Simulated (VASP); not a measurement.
Level of theory: TPSS meta-GGA, VASP's PBE PAW potentials (set 64) (plane waves; VASP).

A VASP calculation is set up with these files.

POSCAR:
```
SnTe
1
    0.0000000000     3.1600000000     3.1600000000
    3.1600000000     0.0000000000     3.1600000000
    3.1600000000     3.1600000000     0.0000000000
Sn Te
1 1
Direct
  0.0000000000   0.0000000000   0.0000000000
  0.5000000000   0.5000000000   0.5000000000
```

### INCAR
```
# general
SYSTEM =SnTe
PREC   =Accurate
ENCUT  =520   # plane-wave cut-off (eV)
LREAL  =.FALSE.   # projection in real space or not
LASPH  =.TRUE.

# electronic loop
EDIFF  =1E-6   # SCF stop (eV)
NELM   =100
ALGO   =Normal   # blocked Davidson
LMAXMIX=4
LMIXTAU=.TRUE.

# smearing
ISMEAR =0   # Gaussian
SIGMA  =0.05   # width (eV)

# functional
METAGGA=TPSS

# ions
IBRION =2   # conjugate gradients
NSW    =60   # most ionic steps
ISIF   =3   # ions, shape and volume
EDIFFG =-0.01   # ionic stop

# output
LWAVE  =.FALSE.
LCHARG =.FALSE.
```

KPOINTS:
```
Automatic mesh
0
Gamma
7 7 7
0 0 0
```

POTCAR, in this order: Sn_d Te (PBE.64 set). Program: vasp_std.

What VASP printed:

OUTCAR:
```
 ion  position               nearest neighbor table
   1  0.000  0.000  0.000-   2 3.16   2 3.16   2 3.16   2 3.16   2 3.16   2 3.16
   2  0.500  0.500  0.500-   1 3.16   1 3.16   1 3.16   1 3.16   1 3.16   1 3.16
  LATTYP: Found a face centered cubic cell.
 ALAT       =     6.3200000000
 Subroutine PRICEL returns:
 Original cell was already a primitive cell.
 Subroutine GETGRP returns: Found 48 space group operations
The static configuration has the point symmetry O_h .
The dynamic configuration has the point symmetry O_h .
 Subroutine INISYM returns: Found 48 space group operations
 Subroutine IBZKPT returns following result:
 Found     20 irreducible k-points:

 Following reciprocal coordinates:
            Coordinates               Weight
  0.000000  0.000000  0.000000      1.000000
  0.142857  0.000000  0.000000      8.000000
  0.285714  0.000000  0.000000      8.000000
  0.428571  0.000000  0.000000      8.000000
  0.142857  0.142857  0.000000      6.000000
  0.285714  0.142857  0.000000     24.000000
  0.428571  0.142857  0.000000     24.000000
 -0.428571  0.142857  0.000000     24.000000
 -0.285714  0.142857  0.000000     24.000000
...
```

OSZICAR:
```
       N       E                     dE             d eps       ncg     rms          rms(c)
DAV:   1     0.104504463789E+03    0.10450E+03   -0.10002E+04   560   0.166E+03
DAV:   2    -0.125410379944E+02   -0.11705E+03   -0.11450E+03   596   0.370E+02
DAV:   3    -0.227147867902E+02   -0.10174E+02   -0.10081E+02   728   0.105E+02
DAV:   4    -0.229508355341E+02   -0.23605E+00   -0.23597E+00   662   0.169E+01
DAV:   5    -0.229575814600E+02   -0.67459E-02   -0.67459E-02   768   0.281E+00    0.656E+00
DAV:   6    -0.233312645623E+02   -0.37368E+00   -0.70328E+00   590   0.316E+01    0.229E+00
DAV:   7    -0.236506570441E+02   -0.31939E+00   -0.35480E-01   632   0.641E+00    0.178E+00
DAV:   8    -0.235668402516E+02    0.83817E-01   -0.15644E-01   608   0.268E+00    0.111E+00
DAV:   9    -0.234616312463E+02    0.10521E+00   -0.18119E+03   560   0.312E+04    0.334E-01
DAV:  10    -0.270176471297E+04   -0.26783E+04   -0.22746E+04   966   0.404E+01    0.459E+02
DAV:  11    -0.229426728407E+02    0.26788E+04   -0.11029E+03   648   0.122E+02    0.572E-01
DAV:  12    -0.235174187164E+02   -0.57475E+00   -0.40603E-01   632   0.553E+00    0.322E-01
DAV:  13    -0.236396304141E+02   -0.12221E+00   -0.76779E-01   638   0.173E+00    0.285E-01
DAV:  14    -0.236467794754E+02   -0.71491E-02   -0.86553E-03   602   0.957E-01    0.305E-01
DAV:  15    -0.236456981968E+02    0.10813E-02   -0.30412E-04   868   0.179E-01    0.322E-01
DAV:  16    -0.236472583634E+02   -0.15602E-02   -0.31886E-04   572   0.175E-01    0.290E-01
DAV:  17    -0.236482170375E+02   -0.95867E-03   -0.11811E-03   602   0.291E-01    0.253E-01
DAV:  18    -0.236481940426E+02    0.22995E-04   -0.14841E-04   620   0.916E-02    0.258E-01
DAV:  19    -0.236481739961E+02    0.20046E-04   -0.10351E-04   572   0.121E-01    0.189E-01
DAV:  20    -0.236482457944E+02   -0.71798E-04   -0.71889E-05   572   0.991E-02    0.192E-01
DAV:  21    -0.236482449130E+02    0.88139E-06   -0.75675E-06   608   0.269E-02
   1 F= -.23648245E+02 E0= -.23648245E+02  d E =-.236482E+02
       N       E                     dE             d eps       ncg     rms          rms(c)
DAV:   1    -0.238106667922E+02   -0.16242E+00   -0.39414E+00   680   0.340E+01    0.240E+00
DAV:   2    -0.236799566034E+02    0.13071E+00   -0.25165E-01   680   0.860E+00    0.947E-01
DAV:   3    -0.236544316417E+02    0.25525E-01   -0.70426E-02   662   0.397E+00    0.283E-01
DAV:   4    -0.236542848163E+02    0.14683E-03   -0.99623E-03   572   0.121E+00    0.146E-01
DAV:   5    -0.236541871956E+02    0.97621E-04   -0.18981E-03   638   0.713E-01    0.146E-01
DAV:   6    -0.236537666234E+02    0.42057E-03   -0.12734E-03   596   0.437E-01    0.322E-02
DAV:   7    -0.236541404347E+02   -0.37381E-03   -0.49105E-04   560   0.310E-01    0.152E-02
DAV:   8    -0.236541839979E+02   -0.43563E-04   -0.24156E-05   572   0.631E-02    0.773E-03
DAV:   9    -0.236541809316E+02    0.30663E-05   -0.73443E-06   572   0.363E-02    0.297E-03
DAV:  10    -0.236541862789E+02   -0.53473E-05   -0.42401E-06   560   0.265E-02    0.253E-03
DAV:  11    -0.236541874648E+02   -0.11859E-05   -0.40665E-07   328   0.103E-02    0.707E-04
DAV:  12    -0.236541869899E+02    0.47497E-06   -0.89943E-08   280   0.413E-03
   2 F= -.23654187E+02 E0= -.23654187E+02  d E =-.594208E-02
       N       E                     dE             d eps       ncg     rms          rms(c)
DAV:   1    -0.236578714227E+02   -0.36840E-02   -0.83570E-02   680   0.473E+00    0.350E-01
DAV:   2    -0.236549121893E+02    0.29592E-02   -0.57762E-03   680   0.131E+00    0.139E-01
DAV:   3    -0.236543723655E+02    0.53982E-03   -0.14705E-03   668   0.575E-01    0.421E-02
DAV:   4    -0.236543808343E+02   -0.84688E-05   -0.23008E-04   578   0.187E-01    0.201E-02
DAV:   5    -0.236543887596E+02   -0.79252E-05   -0.47621E-05   638   0.112E-01    0.201E-02
DAV:   6    -0.236543969985E+02   -0.82389E-05   -0.26810E-05   596   0.642E-02    0.455E-03
DAV:   7    -0.236543996850E+02   -0.26865E-05   -0.10947E-05   560   0.454E-02    0.255E-03
DAV:   8    -0.236544011085E+02   -0.14235E-05   -0.56241E-07   292   0.101E-02    0.129E-03
DAV:   9    -0.236544004743E+02    0.63424E-06   -0.11794E-07   280   0.357E-03
   3 F= -.23654400E+02 E0= -.23654400E+02  d E =-.615556E-02
```

**OUTCAR**
```
------------------------ aborting loop because EDIFF is reached ----------------------------------------
  FORCE on cell =-STRESS in cart. coord.  units (eV):
  Direction    XX          YY          ZZ          XY          YZ          ZX
  --------------------------------------------------------------------------------------
  Total       -0.0076234     -0.0076234     -0.0076234      0.0000000      0.0000000     -0.0000000
  in kB       -0.1883726     -0.1883726     -0.1883726      0.0000000      0.0000000     -0.0000000
  external PRESSURE =      -0.1883726 kB  Pullay stress =       0.0000000 kB
  volume of cell :       64.84
      direct lattice vectors                 reciprocal lattice vectors
    -0.000000000  3.188627196  3.188627196    -0.156807293  0.156807293  0.156807293
     3.188627196  0.000000000  3.188627196     0.156807293 -0.156807293  0.156807293
     3.188627196  3.188627196 -0.000000000     0.156807293  0.156807293 -0.156807293
 POSITION                                       TOTAL-FORCE (eV/Angst)
 -----------------------------------------------------------------------------------
     -0.00000      0.00000      0.00000         0.000000     -0.000000      0.000000
      3.18863      3.18863      3.18863        -0.000000      0.000000     -0.000000
 -----------------------------------------------------------------------------------
    total drift:                               -0.000000      0.000000      0.000000
  FREE ENERGIE OF THE ION-ELECTRON SYSTEM (eV)
  ---------------------------------------------------
  free  energy   TOTEN  =       -23.6544004743 eV

  energy  without entropy=      -23.6544004743  energy(sigma->0) =      -23.65440047

 reached required accuracy - stopping structural energy minimisation
```
(Selected blocks of OUTCAR.)

File CONTCAR:
```
SnTe
   1.00000000000000
    -0.0000000000000000    3.1886271960931882    3.1886271960931882
     3.1886271960931882    0.0000000000000000    3.1886271960931882
     3.1886271960931882    3.1886271960931882   -0.0000000000000000
  Sn              Te
     1     1
Direct
     0.0000000000000000    0.0000000000000000    0.0000000000000000
     0.5000000000000000    0.5000000000000000    0.5000000000000000
```

**OUTCAR**
```
 val. band max:        6.1884196755   @ k =   0.4286   0.0000   0.0000

 cond. band min:       6.8472269146   @ k =   0.4286   0.0000   0.0000


 Fermi energy:         6.4908298201

 k-point     1 :       0.0000    0.0000    0.0000
  band No.  band energies     occupation
      1     -15.5121      2.00000
      2     -15.5121      2.00000
      3     -15.5003      2.00000
      4     -15.5003      2.00000
      5     -15.5003      2.00000
      6      -6.2155      2.00000
      7       1.6740      2.00000
      8       4.4192      2.00000
      9       4.4192      2.00000
     10       4.4192      2.00000
     11       9.8076      0.00000
     12       9.8076      0.00000
     13       9.8076      0.00000
     14      11.3388      0.00000

 k-point     2 :       0.1429    0.0000    0.0000
  band No.  band energies     occupation
      1     -15.5129      2.00000
      2     -15.5128      2.00000
      3     -15.5002      2.00000
      4     -15.4995      2.00000
      5     -15.4995      2.00000
      6      -6.0504      2.00000
      7       0.8733      2.00000
      8       4.4466      2.00000
      9       4.4466      2.00000
     10       4.9542      2.00000
     11       9.0014      0.00000
     12       9.0237      0.00000
     13       9.0237      0.00000
     14      11.2132      0.00000

 k-point     3 :       0.2857    0.0000    0.0000
  band No.  band energies     occupation
      1     -15.5145      2.00000
      2     -15.5144      2.00000
      3     -15.4994      2.00000
      4     -15.4970      2.00000
      5     -15.4970      2.00000
      6      -5.6006      2.00000
      7      -0.5131      2.00000
      8       4.5474      2.00000
      9       4.5474      2.00000
     10       5.6510      2.00000
     11       7.7937      0.00000
     12       7.8483      0.00000
     13       7.8483      0.00000
     14      11.8392      0.00000

 k-point     4 :       0.4286    0.0000    0.0000
  band No.  band energies     occupation
...
```

Energy and stress use the plane-wave basis of the starting cell. Unless said otherwise, spin-orbit coupling is left out, though it shifts the bands of the heavy elements here.

The compound is SnTe in the rock salt structure, which distorts at low temperature. This run relaxes it. The 7×7×7 mesh misses the L point, near which the band edges of SnTe lie, so the gap between the printed band edges is too wide. Symmetry was kept, so distortions that lower it aren't found.
